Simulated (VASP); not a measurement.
Input:

```
CELL_PARAMETERS angstrom
      0.00000     2.77303     2.76977
      2.76414     0.00000     2.76977
      2.76414     2.77303     0.00000
ATOMIC_POSITIONS crystal
  Si 0.25000 0.25000 0.25000
  Si 0.75000 0.75000 0.75000
  Ni 0.99273 0.00727 0.00727
```

These are PBE GGA, VASP's PBE PAW potentials (set 64) (plane waves; VASP) values and carry that method's errors. Numerical set-up: 400 eV cut-off, 9×9×9 Γ-centred mesh, first-order Methfessel-Paxton smearing of 0.10 eV, potentials Si Ni.

Problem. Predict the energy per atom (σ→0), pressure, largest force, band gap (on the k-mesh) with the smallest direct gap where there is one.

Solution. 
band gap (on the k-mesh): none (metal, semimetal or under 0.01 eV)
energy per atom (σ→0): -5.777 eV/atom
pressure: -6.35 GPa
largest force: 0.306 eV/Å

The absolute energy has meaning only against runs of the same code, potentials and settings.

The compound is NiSi2 in the fluorite structure. The cell was not relaxed at this level, atoms are displaced from their ideal sites. The run is not spin-polarised, so no magnetic state was tried.
